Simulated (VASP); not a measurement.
# Si (Pm-3m) in VASP: a series of runs

Si is run at these levels: PBE; tasks: single point.

All numbers are computed with VASP 6.6.1; they aren't measurements. Logs are shortened: lines on timing, memory, paths and dates and some standing lists are left out, and cuts for length are marked.

### 1 The cell of the first run

Symmetry: Pm-3m, No. 221, cubic system. Conventional cell: a = 2.530 Å, b = 2.530 Å, c = 2.530 Å, α = 90.00°, β = 90.00°, γ = 90.00°. Within 3.3 Å of Si (site symmetry m-3m) lie 6 Si at 2.53 Å.

### 2 Single point, PBE

File INCAR:

```
SYSTEM = Si
PREC     = Accurate       ! precision mode
ENCUT    = 520            ! plane-wave cutoff, eV
EDIFF    = 1E-6           ! SCF threshold, eV
ISMEAR   = -1             ! smearing method
SIGMA    = 0.1            ! smearing width, eV
LREAL    = .FALSE.        ! projectors in reciprocal space
LASPH    = .TRUE.         ! aspherical terms in the spheres
NELM     = 80             ! most SCF steps
ALGO     = Normal         ! electronic algorithm
ISIF     = 2              ! what is computed and relaxed
LWAVE    = .FALSE.        ! write WAVECAR
LCHARG   = .FALSE.        ! write CHGCAR
GGA      = PE             ! functional
NBANDS   = 8              ! bands
```

File KPOINTS:

```
Automatic mesh
0
G
  12 12 12
  0 0 0
```

File POSCAR:

```
Si
1.0
    2.5303177015      0.0000000000      0.0000000000
    0.0000000000      2.5303177015      0.0000000000
    0.0000000000      0.0000000000      2.5303177015
Si
1
Direct
    0.0000000000      0.0000000000      0.0000000000
```

Potentials or basis: VASP PAW PBE potentials, release 64 (Si).

On the command line:

```
> cat potpaw_PBE.64/Si/POTCAR > POTCAR
> mpirun -np 1 vasp_std > vasp.out
```

OUTCAR:

```text
SYSTEM = Si
   PREC = Accurate
   ENCUT = 520
   EDIFF = 1E-6
   ISMEAR = -1
   LREAL = .FALSE.
   LASPH = .TRUE.
   NELM = 80
   ISIF = 2
   GGA = PE

 ion  position               nearest neighbor table
   1  0.000  0.000  0.000-

  LATTYP: Found a simple cubic cell.
 ALAT       =     2.5303177015

  Lattice vectors:

 A1 = (   2.5303177015,   0.0000000000,   0.0000000000)
 A2 = (   0.0000000000,   2.5303177015,   0.0000000000)
 A3 = (   0.0000000000,   0.0000000000,   2.5303177015)

Analysis of symmetry for initial positions (statically):
=====================================================================
 Subroutine PRICEL returns:
 Original cell was already a primitive cell.

 Routine SETGRP: Setting up the symmetry group for a
 simple cubic supercell.

 Subroutine GETGRP returns: Found 48 space group operations
 (whereof 48 operations were pure point group operations)
 out of a pool of 48 trial point group operations.

The static configuration has the point symmetry O_h .

Analysis of symmetry for dynamics (positions and initial velocities):
=====================================================================
 Subroutine PRICEL returns:
 Original cell was already a primitive cell.

 Routine SETGRP: Setting up the symmetry group for a
 simple cubic supercell.

 Subroutine GETGRP returns: Found 48 space group operations
 (whereof 48 operations were pure point group operations)
 out of a pool of 48 trial point group operations.

The dynamic configuration has the point symmetry O_h .

 Subroutine INISYM returns: Found 48 space group operations
 (whereof 48 operations are pure point group operations),
 and found     1 'primitive' translations

----------------------------------------------------------------------------------------

                                     Primitive cell

  volume of cell :      16.2004

  direct lattice vectors                    reciprocal lattice vectors
     2.530317702  0.000000000  0.000000000     0.395207289  0.000000000  0.000000000
     0.000000000  2.530317702  0.000000000     0.000000000  0.395207289  0.000000000
     0.000000000  0.000000000  2.530317702     0.000000000  0.000000000  0.395207289

  length of vectors
     2.530317702  2.530317702  2.530317702     0.395207289  0.395207289  0.395207289

  position of ions in fractional coordinates (direct lattice)
     0.000000000  0.000000000  0.000000000

  ion indices of the primitive-cell ions
   primitive index   ion index
                 1           1

----------------------------------------------------------------------------------------

 KPOINTS: Automatic mesh

Automatic generation of k-mesh.
 Grid dimensions read from file:
 generate k-points for:   12   12   12

 Generating k-lattice:

  Cartesian coordinates                     Fractional coordinates (reciprocal lattice)
     0.032933941  0.000000000  0.000000000     0.083333333  0.000000000  0.000000000
     0.000000000  0.032933941  0.000000000     0.000000000  0.083333333  0.000000000
     0.000000000  0.000000000  0.032933941     0.000000000  0.000000000  0.083333333

  Length of vectors
     0.032933941  0.032933941  0.032933941

  Shift w.r.t. Gamma in fractional coordinates (k-lattice)
     0.000000000  0.000000000  0.000000000

 Subroutine IBZKPT returns following result:
 ===========================================

 Found     84 irreducible k-points:

 Following reciprocal coordinates:
            Coordinates               Weight
  0.000000  0.000000  0.000000      1.000000
  0.083333  0.000000  0.000000      6.000000
  0.166667  0.000000  0.000000      6.000000
  0.250000  0.000000  0.000000      6.000000
  0.333333  0.000000  0.000000      6.000000
  0.416667  0.000000  0.000000      6.000000
[... 16 lines left out ...]
  0.333333  0.333333  0.000000     12.000000
  0.416667  0.333333  0.000000     24.000000
 [... further k-points ...]
   k-points           NKPTS =     84   k-points in BZ     NKDIM =     84   number of bands    NBANDS=      8
   number of dos      NEDOS =    301   number of ions     NIONS =      1
   total plane-waves  NPLWV =   8000
   dimension x,y,z NGX =    20 NGY =   20 NGZ =   20
   dimension x,y,z NGXF=    40 NGYF=   40 NGZF=   40
   ions per type =               1
   NGX,Y,Z   is equivalent  to a cutoff of  13.14, 13.14, 13.14 a.u.
   NGXF,Y,Z  is equivalent  to a cutoff of  26.28, 26.28, 26.28 a.u.
 SYSTEM =  Si
   PREC   = accura    normal or accurate (medium, high low for compatibility)
   ISTART =      0    job   : 0-new  1-cont  2-samecut
   ICHARG =      2    charge: 1-file 2-atom 10-const
   ISPIN  =      1    spin polarized calculation?
   LNONCOLLINEAR =      F non collinear calculations
   LSORBIT =      F    spin-orbit coupling
   LASPH  =      T    aspherical Exc in radial PAW
   ENCUT  =  520.0 eV  38.22 Ry    6.18 a.u.   4.70  4.70  4.70*2*pi/ulx,y,z
   NELM   =     80;   NELMIN=  2; NELMDL= -5     # of ELM steps
   EDIFF  = 0.1E-05   stopping-criterion for ELM
   LREAL  =      F    real-space projection
   EDIFFG = 0.1E-04   stopping-criterion for IOM
   NSW    =      0    number of steps for IOM
   IBRION =     -1    ionic relax: 0-MD 1-quasi-New 2-CG
   NFREE  =      0    steps in history (QN), initial steepest desc. (CG)
   ISIF   =      2    stress and relaxation
   ISYM   =      2    0-nonsym 1-usesym 2-fastsym
   POTIM  = 0.5000    time-step for ionic-motion
   TEBEG  =    0.0;   TEEND  =   0.0 temperature during run
   PSTRESS=    0.0 pullay stress
   NELECT =       4.0000    total number of electrons
   NUPDOWN=      -1.0000    fix difference up-down
   EMIN   =  10.00;   EMAX   =-10.00  energy-range for DOS
   EFERMI =   0.00;   METHOD = LEGACY
   ISMEAR =    -1;   SIGMA  =   0.10  broadening in eV -4-tet -1-fermi 0-gaus
   EFERMI_NEDOS =   21; number of points for ismear=-14 and -15
   IALGO  =     38    algorithm
   IMIX   =      4    mixing-type and parameters
     AMIX     =   0.40;   BMIX     =  1.00
     AMIX_MAG =   1.60;   BMIX_MAG =  1.00
  volume/ion in A,a.u.               =      16.20       109.33
  Fermi-wavevector in a.u.,A,eV,Ry     =   1.027038  1.940820 14.351516  1.054807
  Thomas-Fermi vector in A             =   2.160962
   LORBIT       =      0    0 simple, 1 ext, 2 COOP (PROOUT), +10 PAW based schemes
   GGA     = PE    functional components
   LHFCALC =     F    Hartree Fock is set to
   AEXX    =    0.0000 exact exchange contribution
   IVDW    =     0    specifies the selected vdW correction
   LEPSILON=     F    determine dielectric tensor
   LRPA    =     F    only Hartree local field effects (RPA)
 non-spin polarized calculation
  energy-cutoff  :      520.00
  volume of cell :       16.20
 maximum number of plane-waves:       461
 NGX is ok and might be reduce to    20
   NGX =  9   NGY =  9   NGZ =  9

 number of electron       4.0000000 magnetization

 Free energy of the ion-electron system (eV)
  ---------------------------------------------------
  ext. energy  EPLUGINS =         0.00000000
  ---------------------------------------------------
  free energy    TOTEN  =        -5.07180281 eV

  energy without entropy =       -5.05634788  energy(sigma->0) =       -5.06407535

 E-fermi :   8.2382     XC(G=0): -10.6162

 val. band max:        8.2150133812   @ k =   0.3333   0.3333   0.0833
 cond. band min:       8.3357913050   @ k =   0.5000   0.5000   0.4167
 fundamental gap:      0.1207779238
 Fermi energy:         8.2382072779

 k-point     1 :       0.0000    0.0000    0.0000
  band No.  band energies     occupation
      1      -4.9296      2.00000
      2      15.7034      0.00000
      3      15.7034      0.00000
      4      15.9426      0.00000
      5      15.9426      0.00000
      6      15.9426      0.00000
      7      23.9387      0.00000
      8      32.9751      0.00000

 k-point     2 :       0.0833    0.0000    0.0000
  band No.  band energies     occupation
      1      -4.7755      2.00000
      2      12.9548      0.00000
      3      15.8277      0.00000
      4      16.0701      0.00000
      5      16.0701      0.00000
      6      18.4476      0.00000
      7      24.5138      0.00000
      8      31.8860      0.00000

 k-point     3 :       0.1667    0.0000    0.0000
  band No.  band energies     occupation
      1      -4.3152      2.00000
      2      10.1256      0.00000
      3      16.1906      0.00000
      4      16.4498      0.00000
      5      16.4498      0.00000
      6      20.4567      0.00000
      7      26.2646      0.00000
      8      29.7060      0.00000

 k-point     4 :       0.2500    0.0000    0.0000
  band No.  band energies     occupation
      1      -3.5554      2.00000
      2       7.4609      1.99916
      3      16.7553      0.00000
      4      17.0700      0.00000
      5      17.0700      0.00000
      6      21.9360      0.00000
      7      27.4075      0.00000
      8      27.4075      0.00000

 k-point     5 :       0.3333    0.0000    0.0000
  band No.  band energies     occupation
      1      -2.5137      2.00000
      2       5.0341      2.00000
      3      17.4370      0.00000
      4      17.8963      0.00000
      5      17.8963      0.00000
      6      23.2698      0.00000
      7      25.3072      0.00000
      8      25.3072      0.00000

 k-point     6 :       0.4167    0.0000    0.0000
  band No.  band energies     occupation
      1      -1.2561      2.00000
      2       2.9372      2.00000
      3      18.0561      0.00000
      4      18.8061      0.00000
      5      18.8061      0.00000
      6      23.6134      0.00000
      7      23.6134      0.00000
      8      24.5868      0.00000

 k-point     7 :       0.5000    0.0000    0.0000
  band No.  band energies     occupation
      1      -0.3412      2.00000
      2       1.7414      2.00000
      3      18.3225      0.00000
      4      19.3151      0.00000
      5      19.3151      0.00000
      6      22.8406      0.00000
      7      22.8406      0.00000
      8      25.3897      0.00000
[... 133 lines left out ...]
 k-point    20 :       0.3333    0.2500    0.0000
  band No.  band energies     occupation
      1      -1.1503      2.00000
      2       6.1977      2.00000
      3       9.8999      0.00000
      4      17.4318      0.00000
      5      18.9907      0.00000
      6      22.3864      0.00000
      7      26.2720      0.00000
      8      29.0634      0.00000

 k-point    21 :       0.4167    0.2500    0.0000
  band No.  band energies     occupation
      1       0.1069      2.00000
      2       4.1829      2.00000
      3      10.8359      0.00000
      4      15.7120      0.00000
      5      19.8802      0.00000
      6      23.2792      0.00000
      7      24.6384      0.00000
      8      28.1063      0.00000

 k-point    22 :       0.5000    0.2500    0.0000
  band No.  band energies     occupation
      1       1.0384      2.00000
      2       2.9871      2.00000
      3      11.3994      0.00000
      4      14.8821      0.00000
      5      20.3741      0.00000
      6      23.7951      0.00000
      7      23.8908      0.00000
      8      27.4685      0.00000

 k-point    23 :       0.3333    0.3333    0.0000
  band No.  band energies     occupation
      1      -0.1152      2.00000
      2       6.5492      2.00000
      3       8.0926      1.62172
      4      15.2082      0.00000
      5      19.7914      0.00000
      6      23.3591      0.00000
      7      26.6144      0.00000
      8      27.3334      0.00000

 k-point    24 :       0.4167    0.3333    0.0000
  band No.  band energies     occupation
      1       1.1437      2.00000
      2       5.0650      2.00000
      3       8.5374      0.09555
      4      13.3521      0.00000
      5      20.6708      0.00000
      6      24.4420      0.00000
      7      25.2979      0.00000
      8      27.6075      0.00000

 [... further k-points ...]
[... 5 lines left out ...]
  --------------------------------------------------------------------------------------
  -------------------------------------------------------------------------------------
  Total       -0.0077324     -0.0077324     -0.0077324      0.0000000      0.0000000      0.0000000
  in kB       -0.7647148     -0.7647148     -0.7647148      0.0000000      0.0000000      0.0000000
  external PRESSURE =      -0.7647148 kB  Pullay stress =       0.0000000 kB

 VOLUME and BASIS-vectors are now :
 -----------------------------------------------------------------------------
  energy-cutoff  :      520.00
  volume of cell :       16.20
      direct lattice vectors                 reciprocal lattice vectors
     2.530317702  0.000000000  0.000000000     0.395207289  0.000000000  0.000000000
     0.000000000  2.530317702  0.000000000     0.000000000  0.395207289  0.000000000
     0.000000000  0.000000000  2.530317702     0.000000000  0.000000000  0.395207289

 POSITION                                       TOTAL-FORCE (eV/Angst)
 -----------------------------------------------------------------------------------
      0.00000      0.00000      0.00000         0.000000      0.000000      0.000000
 -----------------------------------------------------------------------------------
    total drift:                               -0.000000     -0.000000      0.000000

  FREE ENERGIE OF THE ION-ELECTRON SYSTEM (eV)
  ---------------------------------------------------
  free  energy   TOTEN  =        -5.0718028128 eV

  energy  without entropy=       -5.0563478774  energy(sigma->0) =       -5.06407535
```

It took 4.8 s on 1 thread of Intel Xeon Platinum 8488C (Sapphire Rapids), shared host; peak memory 0.11 GiB.

Results:

| Quantity | Value |
| --- | --- |
| Free energy | -5.0718 eV |
| Pressure | -0.1 GPa |
| Band gap on the k mesh | zero (band 2 reaches 15.70 eV, above the bottom of band 3 at 5.39 eV) |

### 3 Single point, PBE (volume scaled by 0.88)

File INCAR:

```
ALGO = Normal
EDIFF = 1E-7
ENCUT = 520
GGA = PE
ISIF = 2
ISMEAR = -1
LASPH = T
LCHARG = F
LREAL = F
LWAVE = F
NBANDS = 8
NELM = 60
PREC = Accurate
SIGMA = 0.1
```

File KPOINTS:

```
k-points
0
Gamma
  14 14 14
```

File POSCAR:

```
Si
1.0
    2.4247628959      0.0000000000      0.0000000000
    0.0000000000      2.4247628959      0.0000000000
    0.0000000000      0.0000000000      2.4247628959
Si
1
Direct
    0.0000000000      0.0000000000      0.0000000000
```

Potentials or basis: VASP PAW PBE potentials, release 64 (Si).

On the command line:

```
> cat potpaw_PBE.64/Si/POTCAR > POTCAR
> mpirun -np 1 vasp_std > vasp.out
```

Wall time 5.5 s (1 thread of Intel Xeon Platinum 8488C (Sapphire Rapids), shared host); peak memory 0.11 GiB.

It converged, with:

```
Free energy            : -4.9867 eV
Pressure               : 17.6 GPa
Band gap on the k mesh : zero (band 2 reaches 17.38 eV, above the bottom of band 3 at 6.74 eV)
```

Levels at points of the mesh, in eV from the Fermi level:
```csv
k point,band 1,band 2,band 3,band 4,band 5
"(0.00, 0.00, 0.00)",-14.44,7.36,7.36,8.45,8.45
"(0.50, 0.00, 0.00)",-9.20,-7.53,10.26,12.45,12.45
"(0.50, 0.50, 0.00)",-3.37,-3.37,-3.28,0.77,16.41
"(0.50, 0.50, 0.50)",0.57,0.57,0.57,4.78,4.78
```

### 4 Single point, PBE (volume scaled by 0.92)

File INCAR:

```
ALGO = Normal
EDIFF = 1E-6
ENCUT = 520
GGA = PE
ISIF = 2
ISMEAR = -1
LASPH = T
LCHARG = F
LREAL = F
LWAVE = F
NBANDS = 8
NELM = 80
PREC = Accurate
SIGMA = 0.1
```

KPOINTS is that of step 3.

File POSCAR:

```
Si
1.0
    2.4609587233      0.0000000000      0.0000000000
    0.0000000000      2.4609587233      0.0000000000
    0.0000000000      0.0000000000      2.4609587233
Si
1
Direct
    0.0000000000      0.0000000000      0.0000000000
```

On the command line:

```
> cat potpaw_PBE.64/Si/POTCAR > POTCAR
> mpirun -np 1 vasp_std > vasp.out
```

Run time: 5.1 s. Hardware: 1 thread of Intel Xeon Platinum 8488C (Sapphire Rapids), shared host; peak memory 0.12 GiB.

The run converged. Its results:

```yaml
Free_energy: -5.0432 eV
Pressure: 10.6 GPa
Band_gap_on_the_k_mesh: zero (band 2 reaches 16.78 eV, above the bottom of band 3 at 6.20 eV)
```

Levels at points of the mesh, in eV from the Fermi level:
```
           k point  band 1  band 2  band 3  band 4  band 5
(0.00, 0.00, 0.00)  -14.01    7.37    7.37    8.16    8.16
(0.50, 0.00, 0.00)   -9.00   -7.19   10.18   11.93   11.93
(0.50, 0.50, 0.00)   -3.37   -3.21   -3.21    1.02   15.63
(0.50, 0.50, 0.50)    0.54    0.54    0.54    4.64    4.89
```

### 5 The runs side by side

| cell | k mesh | gap on the mesh (eV) | pressure (GPa) |
| --- | --- | --- | --- |
| a = 2.530 Å, 1 atom | 12 × 12 × 12 | none | -0.1 |
| a = 2.425 Å, 1 atom | 14 × 14 × 14 | none | 17.6 |
| a = 2.461 Å, 1 atom | 14 × 14 × 14 | none | 10.6 |

Alike in all rows: task single point; level PBE; potentials or basis VASP PAW PBE potentials, release 64 (Si); no spin polarisation; cutoff (eV) 520; smearing fermi-dirac 0.1 eV.

Total energies depend on the potentials used, so only differences within one code and one set of settings carry meaning.
